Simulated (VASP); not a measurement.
VASP runs on KZnI$_{3}$ (space group Pm-3m) share one base input (PBE GGA, plane waves, VASP's PBE PAW potentials (set 64)) and change the settings named in each case.

KPOINTS:
```
K-points
0
Gamma
 3 3 3
```

### POSCAR
```
KZnI3
1
    5.4231050000     0.0000000000     0.0000000000
    0.0000000000     5.4231050000     0.0000000000
    0.0000000000     0.0000000000     5.4231050000
K Zn I
1 1 3
Direct
  0.0000000000   0.0000000000   0.0000000000
  0.5000000000   0.5000000000   0.5000000000
  0.0000000000   0.5000000000   0.5000000000
  0.5000000000   0.5000000000   0.0000000000
  0.5000000000   0.0000000000   0.5000000000
```

**INCAR**
```
! general
SYSTEM  = KZnI3
PREC    = Accurate
ENCUT   = 300   ! plane-wave cut-off (eV)
LREAL   = .FALSE.   ! projection in real space or not
LASPH   = .TRUE.

! electronic loop
EDIFF   = 1E-6
NELM    = 100
ALGO    = Normal
LMAXMIX = 4

! smearing
ISMEAR  = -1   ! Fermi-Dirac
SIGMA   = 0.1   ! width (eV)

! functional
GGA     = PE   ! PBE

! ions
ISIF    = 2

! output
LWAVE   = .FALSE.
LCHARG  = .FALSE.
```

POTCAR, in this order: K_sv Zn I (PBE.64 set). Program: vasp_std.

```
change                                                                                                                                                  E(σ→0) (eV/atom)  pressure (GPa)    −TS (eV)
------------------------------------------------------------------------------------------------------------------------------------------------------  ----------------  --------------  ----------
base run                                                                                                                                                         -2.0301            5.75     -0.0338
GGA removed, POTCAR K_sv Zn I (LDA.64 set)                                                                                                                       -2.5679            2.14     -0.0339
GGA_COMPAT = .FALSE., LNONCOLLINEAR = .TRUE., LSORBIT = .TRUE., MAGMOM = 0.0 0.0 0.0 0.0 0.0 0.0 0.0 0.0 0.0 0.0 0.0 0.0 0.0 0.0 0.0, program vasp_ncl           -2.1136      (withheld)  (withheld)
KPOINTS 1×1×1 Γ-centred mesh                                                                                                                                     -1.2503           10.57     -0.4067
LDAU = .TRUE., LDAUJ = 0 0 0, LDAUL = -1 2 -1, LDAUTYPE = 2, LDAUU = 0 6.0 0                                                                                     -1.9479            5.05     -0.0340
```

Complete the blanks.

- GGA_COMPAT = .FALSE., LNONCOLLINEAR = .TRUE., LSORBIT = .TRUE., MAGMOM = 0.0 0.0 0.0 0.0 0.0 0.0 0.0 0.0 0.0 0.0 0.0 0.0 0.0 0.0 0.0, program vasp_ncl, pressure (GPa): 5.83
- GGA_COMPAT = .FALSE., LNONCOLLINEAR = .TRUE., LSORBIT = .TRUE., MAGMOM = 0.0 0.0 0.0 0.0 0.0 0.0 0.0 0.0 0.0 0.0 0.0 0.0 0.0 0.0 0.0, program vasp_ncl, −TS (eV): -0.0279

Energies of different potentials or functionals have different zeros.  Unless said otherwise, spin-orbit coupling is left out, though it shifts the bands of the heavy elements here. At 300 eV the pressure can carry a Pulay error. The base run comes out metallic, with bands that barely overlap, and the 3×3×3 mesh is coarse for that: −TS and small shifts in pressure hold for this mesh only and aren't converged.

Left out are runs that ran out of time, are held back, or changed the cell or the kind of run, fixed moments of cells without a moment, rows past the twelfth, gaps on odd meshes, pressures of charged cells and columns that move by less than the noise.

The structure was generated: KZnI3 was put into an ordered model structure, which need not be its known phase. The cell was not relaxed at this level, its lattice was scaled by up to 2.5 %.
